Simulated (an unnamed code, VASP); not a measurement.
# W2CO2: VASP beside the unnamed code, part 2 of 2

Aim: how closely do two programs agree when they are given the same cell, functional and k mesh? Of the first pair: The structure shown is the start of the unnamed-code relaxation below; VASP solves that cell, so the two are compared at the walk's first step.

VASP 6.6.1 and the unnamed code.

So far. Step 3 (VASP: single point, PBE, start cell, pair 1): The run ends at a pressure of 14.20 GPa, with forces up to 5.4 eV/Å.

### 6. VASP: single point, PBE, relaxed cell, pair 2

Level of this step: PBE, no spin polarisation; plane waves and PAW (C, W, O) (VASP).

The same cell, functional, mesh and smearing now go to VASP, with its own data sets.

File INCAR:

```
SYSTEM = W2CO2
PREC = Accurate
ENCUT = 520
EDIFF = 1E-06
NELM = 120
ISMEAR = 0
SIGMA = 0.1
LREAL = .FALSE.
ALGO = Normal
GGA = PE
NBANDS = 20
LASPH = .TRUE.
LORBIT = 11
LWAVE = .FALSE.
LCHARG = .FALSE.
ISIF = 2
LDIPOL = .TRUE.
IDIPOL = 3
DIPOL = 0.5 0.5 0.307
LVHAR = .TRUE.
GGA_COMPAT = .FALSE.
NELMDL = -8
KPAR = 2
```

File POSCAR:

```
W2CO2
1.0
    3.1122255718      0.0000000000      0.0000000000
   -1.5561127859      2.6952664075      0.0000000000
    0.0000000000      0.0000000000     32.6000000000
C W O
1 2 2
Direct
    0.0000000000      0.0000000000      0.3067484663
    0.3333333333      0.6666666667      0.3405849588
    0.6666666667      0.3333333333      0.2729119737
    0.6666666667      0.3333333333      0.3754540648
    0.3333333333      0.6666666667      0.2380428677
```

File KPOINTS:

```
Automatic mesh
0
Gamma
9 9 1
0 0 0
```

The projector-augmented-wave data sets are C, W and O (PBE family, release 64).

The run is started by

```console
> mpirun -np 2 vasp_std
```

Numbers of over 12 decimals in the logs are rounded to 6 here.

Log:

```text
[... set-up lines as in an earlier step ...]
 entering main loop
       N       E                     dE             d eps       ncg     rms          rms(c)
DAV:   1     0.255491624297E+03    0.25549E+03   -0.10432E+04   496   0.105E+03
DAV:   2    -0.184009025570E+02   -0.27389E+03   -0.26410E+03   752   0.253E+02
DAV:   3    -0.573814487020E+02   -0.38981E+02   -0.38358E+02   584   0.113E+02
DAV:   4    -0.587816445528E+02   -0.14002E+01   -0.13794E+01   700   0.230E+01
[...]
DAV:  22    -0.493986660921E+02   -0.30325E-05   -0.18931E-07   288   0.259E-03    0.686E-04
DAV:  23    -0.493986681600E+02   -0.20679E-05   -0.63827E-08   308   0.166E-03    0.465E-04
DAV:  24    -0.493986689178E+02   -0.75772E-06   -0.29331E-08   276   0.886E-04
   1 F= -.49398669E+02 E0= -.49395615E+02  d E =-.610838E-02
```

From OUTCAR (step 6):

```text
  Total        0.0295871      0.0295871     -0.0215282      0.0000000      0.0000000      0.0000000
  in kB        0.1733495      0.1733495     -0.1261327      0.0000000      0.0000000      0.0000000
  external PRESSURE =       0.0735221 kB  Pullay stress =       0.0000000 kB

 POSITION                                       TOTAL-FORCE (eV/Angst)
 -----------------------------------------------------------------------------------
      0.00000      0.00000     10.00000         0.000000      0.000000     -0.000000
     -0.00000      1.79684     11.10307        -0.000000      0.000000     -0.057003
      1.55611      0.89842      8.89693         0.000000     -0.000000      0.057003
      1.55611      0.89842     12.23980        -0.000000     -0.000000      0.038425
     -0.00000      1.79684      7.76020         0.000000      0.000000     -0.038425
 -----------------------------------------------------------------------------------
    total drift:                                0.000000      0.000000     -0.000093

  FREE ENERGIE OF THE ION-ELECTRON SYSTEM (eV)
  ---------------------------------------------------
  free  energy   TOTEN  =       -49.3986689178 eV

  energy  without entropy=      -49.3925605376  energy(sigma->0) =      -49.39561473

[... 1 part as in an earlier step ...]

[... 2 further parts left out ...]
[key lines of the parts left out:]
E-fermi :  -3.3338
```

The run ends at a pressure of 0.01 GPa, with forces up to 0.057 eV/Å.

### 7. Comparison

What differs besides the data sets and the points named for the pairs above, as far as they apply: the data sets hold 44 valence electrons in the unnamed code (on its default PAW (the set named soft_2) files) and 28 in VASP. Total energies have different zeros and are not compared.

Forces (eV/Å; atoms numbered as in POSCAR):

| atom | unnamed code x, y, z | VASP x, y, z |
| --- | --- | --- |
| C1 | 0.000, 0.000, 0.000 | 0.000, 0.000, 0.000 |
| W2 | 0.000, 0.000, 0.000 | 0.000, 0.000, -0.057 |
| W3 | 0.000, 0.000, 0.000 | 0.000, 0.000, 0.057 |
| O4 | 0.000, 0.000, 0.000 | 0.000, 0.000, 0.038 |
| O5 | 0.000, 0.000, 0.000 | 0.000, 0.000, -0.038 |

The forces differ by 25 meV/Å r.m.s., where the r.m.s. force is 0.000 eV/Å in the unnamed code and 0.025 eV/Å in VASP: the atoms lie near their places of rest in the unnamed code, so a percentage would say little (all taken over all components). Where the cell holds vacuum, a pressure given here is an average over it and none of the material.

### 8. The unnamed code: relaxation, PBE

The two programs are compared at the cell with which this relaxation starts, whose forces are those of its first step.

The structure compared here is the start of the unnamed-code relaxation; VASP solves that cell, so the two are compared at the walk's first step.

File input.yaml:

```yaml
crystal:
  lattice:
    - [3.1122255718, 0.0, 0.0]
    - [-1.5561127859, 2.6952664075, 0.0]
    - [0.0, 0.0, 32.6]
  atoms:
    - { symbol: C, position: [0.0, 0.0, 0.3067484663] }
    - { symbol: W, position: [0.3333333333, 0.6666666667, 0.3405849588] }
    - { symbol: W, position: [0.6666666667, 0.3333333333, 0.2729119737] }
    - { symbol: O, position: [0.6666666667, 0.3333333333, 0.3754540648] }
    - { symbol: O, position: [0.3333333333, 0.6666666667, 0.2380428677] }
  periodic: [true, true, false]
kpoints:
  mp_grid: { grid: [15, 15, 1] }
hamiltonian:
  xc: pbe
scf:
  occupations: { method: gaussian, width: 0.1 }
output:
  forces: true
  stress: true
  eigenvalues: true
  write_density: true
  write_potential: true
  elf: true
  volumetric_format: npy
relax:
  adjacent_minimum: "off"
  f_tol: 0.005
  max_steps: 80
  cell: { stress_2d_tol: 0.02 }
```

The run is started by

```console
> dft run input.yaml --threads 8 --pin off --max-ram 14336MiB --backend cpu --events-out ev --progress --plain --runs-dir out
```

Log:

```text
[...]
Crystal: 5 atoms, lattice volume = 273.458 Å³
Basis set: ecut = 420 eV, 5317 PW (Γ), exchange–correlation on 48×48×450 points (8 copies of the dense FFT grid, shifted against one another)
Bands: 27, of which v1, the nominal top of the filled ones, is band 22 counted from 1 (21 counted from 0)
Symmetry: 12 space group operations
[...]
k-points: 27 of 225
[...]
cell:  # Å, volume = 273.2012 Å³
    - [3.110765, 0.0, 0.0]
    - [-1.555382, 2.694001, 0.0]
    - [0.0, 0.0, 32.6]
  atoms:
    - { symbol: C, position: [0, 0, 0.30674846626] }
    - { symbol: W, position: [0.333333, 0.666667, 0.340668] }
    - { symbol: W, position: [0.666667, 0.333333, 0.272829] }
    - { symbol: O, position: [0.666667, 0.333333, 0.375500] }
    - { symbol: O, position: [0.333333, 0.666667, 0.237997] }
[key lines of the parts left out:]
SCF converged after 6 iterations
Free energy (F): -22154.790547 eV
Fermi energy:    -5.902617 eV
P = ½ c Tr σ = -0.0059 N/m
```

Run time: 8.8 s. Hardware: 8 threads of Arm Neoverse V2, shared host; peak memory 0.91 GiB.

### 9. VASP: single point, PBE, start cell, pair 3

The same cell, functional, mesh and smearing now go to VASP, with its own data sets.

INCAR is that of step 6.

File POSCAR:

```
W2CO2
1.0
    3.1122260000      0.0000000000      0.0000000000
   -1.5561130000      2.6952660000      0.0000000000
    0.0000000000      0.0000000000     32.6000000000
C W O
1 2 2
Direct
    0.0000000000      0.0000000000      0.3067484663
    0.3333333333      0.6666666667      0.3405849693
    0.6666666667      0.3333333333      0.2729119632
    0.6666666667      0.3333333333      0.3754540798
    0.3333333333      0.6666666667      0.2380428528
```

File KPOINTS:

```
Automatic mesh
0
Gamma
15 15 1
0 0 0
```

The run is started by

```console
> mpirun -np 2 vasp_std
```

Log:

```text
[... set-up lines as in an earlier step ...]
 entering main loop
       N       E                     dE             d eps       ncg     rms          rms(c)
DAV:   1     0.253783780660E+03    0.25378E+03   -0.10422E+04  1088   0.105E+03
DAV:   2    -0.184319738732E+02   -0.27222E+03   -0.26042E+03  1668   0.254E+02
DAV:   3    -0.574375248929E+02   -0.39006E+02   -0.38451E+02  1316   0.114E+02
DAV:   4    -0.587598008625E+02   -0.13223E+01   -0.13065E+01  1612   0.226E+01
[...]
DAV:  23    -0.493912927929E+02   -0.20495E-05   -0.13575E-07   620   0.303E-03    0.118E-03
DAV:  24    -0.493912938646E+02   -0.10717E-05   -0.38901E-08   612   0.160E-03    0.343E-04
DAV:  25    -0.493912947801E+02   -0.91556E-06   -0.30086E-08   672   0.741E-04
   1 F= -.49391295E+02 E0= -.49386504E+02  d E =-.958176E-02
```

OUTCAR, selected parts (step 9):

```text
  Total        0.0018755      0.0018755      0.0388533      0.0000000      0.0000000      0.0000000
  in kB        0.0109886      0.0109886      0.2276396      0.0000000      0.0000000      0.0000000
  external PRESSURE =       0.0832056 kB  Pullay stress =       0.0000000 kB

 POSITION                                       TOTAL-FORCE (eV/Angst)
 -----------------------------------------------------------------------------------
      0.00000      0.00000     10.00000        -0.000000      0.000000     -0.000000
     -0.00000      1.79684     11.10307        -0.000000      0.000000      0.031299
      1.55611      0.89842      8.89693        -0.000000      0.000000     -0.031299
      1.55611      0.89842     12.23980        -0.000000     -0.000000      0.008375
     -0.00000      1.79684      7.76020         0.000000      0.000000     -0.008375
 -----------------------------------------------------------------------------------
    total drift:                                0.000000      0.000000     -0.000090

  FREE ENERGIE OF THE ION-ELECTRON SYSTEM (eV)
  ---------------------------------------------------
  free  energy   TOTEN  =       -49.3912947801 eV

  energy  without entropy=      -49.3817130214  energy(sigma->0) =      -49.38650390

[... 3 further parts left out ...]
[key lines of the parts left out:]
E-fermi :  -3.4045
```

The run ends at a pressure of 0.01 GPa, with forces up to 0.031 eV/Å.

### 10. Comparison

What differs besides the data sets and the points named for the pairs above, as far as they apply: the data sets hold 44 valence electrons in the unnamed code (on its default PAW (the set named soft_2) files) and 28 in VASP; the cutoff is 420 eV in the unnamed code and 520 eV in VASP. Total energies have different zeros and are not compared.

The largest component of a force difference here is 66 meV/Å. Where the cell holds vacuum, a pressure given here is an average over it and none of the material.

### 11. Outcome

| Item | Value |
| --- | --- |
| r.m.s. force difference (single point, PBE, start cell, pair 1) | 5.0 % of the r.m.s. force |
| r.m.s. force difference (single point, PBE, relaxed cell, pair 2) | 25 meV/Å |
| r.m.s. force difference (single point, PBE, start cell, pair 3) | 26 meV/Å |

In words: The r.m.s. force difference is 26 meV/Å (single point, PBE, start cell, pair 3), beyond the 12 meV/Å picked in this series as the mark of a large difference. The data sets hold unlike numbers of valence electrons (44 in the unnamed code and 28 in VASP), so part of the differences may come from the potentials. What causes the difference of the single point, PBE, start cell, pair 1 pair stays open here. What causes the difference of the single point, PBE, relaxed cell, pair 2 pair stays open here. What causes the difference of the single point, PBE, start cell, pair 3 pair stays open here. 3 further pairs of this series are not shown here. Such differences can come from data sets, numerical settings and the points named under the comparisons, not from the functional's error against experiment.

[Lines on the potential files, build, host, timing and source positions are cut from VASP's logs without a mark.]

[Logs are printed without paths, hosts, clocks, repeated set-up lines and the standing remarks that a program may print on its own settings, such as how far it seeks lower states.]

[Hosts, paths, dates, database ids (printed as entryN), source tags and the programs' standing remarks are cut or masked in the printed files.]

[VASP runs that did not converge can be left out without a line of their own.]
